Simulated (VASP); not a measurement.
Method: PBE GGA, VASP's PBE PAW potentials (set 64) (plane waves; VASP).

VASP ran on this input.

**INCAR**
```
ALGO  =  Normal
EDIFF  =  1E-6
EDIFFG  =  -0.02
ENCUT  =  500
GGA  =  PE
IBRION  =  2
ISIF  =  3
ISMEAR  =  0
LASPH  =  T
LCHARG  =  F
LMAXMIX  =  4
LREAL  =  F
LWAVE  =  F
NELM  =  100
NSW  =  40
PREC  =  Accurate
PSTRESS  =  450
SIGMA  =  0.05
SYSTEM  =  ZnS
```

### KPOINTS
```
kpoints
0
gamma
8 8 4
0 0 0
```

**POSCAR**
```
ZnS
1
    1.7074079204    -2.9573160190    -0.0000000000
    1.7074079204     2.9573160190     0.0000000000
    0.0000000000     0.0000000000     5.8014167618
Zn S
2 2
Direct
  0.6666670000   0.3333330000   0.5057030673
  0.3333330000   0.6666670000   0.0057030673
  0.6666670000   0.3333330000   0.8692969327
  0.3333330000   0.6666670000   0.3692969327
```

POTCAR, in this order: Zn S (PBE.64 set). Program: vasp_std.

The run wrote:

### OSZICAR
```
       N       E                     dE             d eps       ncg     rms          rms(c)
DAV:   1     0.242390321456E+03    0.24239E+03   -0.17588E+04  1320   0.213E+03
DAV:   2     0.917862865297E+01   -0.23321E+03   -0.22713E+03  1344   0.394E+02
DAV:   3    -0.119458254729E+02   -0.21124E+02   -0.21054E+02  1632   0.123E+02
DAV:   4    -0.124001318687E+02   -0.45431E+00   -0.45397E+00  1518   0.184E+01
DAV:   5    -0.124089941761E+02   -0.88623E-02   -0.88604E-02  1628   0.258E+00    0.181E+01
DAV:   6    -0.113432879950E+02    0.10657E+01   -0.26790E+00  1724   0.558E+01    0.131E+01
DAV:   7    -0.113858578272E+02   -0.42570E-01   -0.33568E+00  1350   0.122E+01    0.457E+00
DAV:   8    -0.113472727291E+02    0.38585E-01   -0.97944E-02  1596   0.237E+00    0.176E+00
DAV:   9    -0.113332200353E+02    0.14053E-01   -0.71834E-02  1488   0.211E+00    0.392E-01
DAV:  10    -0.113333011498E+02   -0.81115E-04   -0.19834E-03  1756   0.617E-01    0.338E-01
DAV:  11    -0.113334699165E+02   -0.16877E-03   -0.20064E-04  1852   0.300E-01    0.947E-02
DAV:  12    -0.113334281440E+02    0.41772E-04   -0.30733E-04  1810   0.482E-01    0.107E-01
DAV:  13    -0.113334388272E+02   -0.10683E-04   -0.10604E-04  1612   0.697E-02    0.274E-02
DAV:  14    -0.113334387007E+02    0.12648E-06   -0.24009E-06  1134   0.230E-02
   1 F= 0.51216800E+01 E0= 0.51216800E+01  d E =0.512168E+01
```

File OUTCAR:
```
------------------------ aborting loop because EDIFF is reached ----------------------------------------
  FORCE on cell =-STRESS in cart. coord.  units (eV):
  Direction    XX          YY          ZZ          XY          YZ          ZX
  --------------------------------------------------------------------------------------
  Total       16.4460896     16.4460757     16.4451284      0.0000000      0.0000000      0.0000000
  in kB      449.7530801    449.7527004    449.7267949      0.0000000      0.0000000      0.0000000
  external PRESSURE =      -0.2558082 kB  Pullay stress =     450.0000000 kB
  volume of cell :       58.59
      direct lattice vectors                 reciprocal lattice vectors
     1.707407920 -2.957316019  0.000000000     0.292841561 -0.169072225  0.000000000
     1.707407920  2.957316019  0.000000000     0.292841561  0.169072225  0.000000000
     0.000000000  0.000000000  5.801416762     0.000000000  0.000000000  0.172371688
  FREE ENERGIE OF THE ION-ELECTRON SYSTEM (eV)
  ---------------------------------------------------
  free  energy   TOTEN  =       -11.3334387007 eV

  energy  without entropy=      -11.3334387007  energy(sigma->0) =      -11.33343870
  enthalpy is  TOTEN    =         5.1216800166 eV   P V=       16.4551187174

 reached required accuracy - stopping structural energy minimisation
```
(Selected blocks of OUTCAR.)

The compound is ZnS in the wurtzite structure, the high-temperature form. It was relaxed first under an external pressure of 45 GPa. ZnS turns to the rocksalt structure well below this pressure, so the wurtzite cell here is a hypothetical compressed one, not the stable phase.
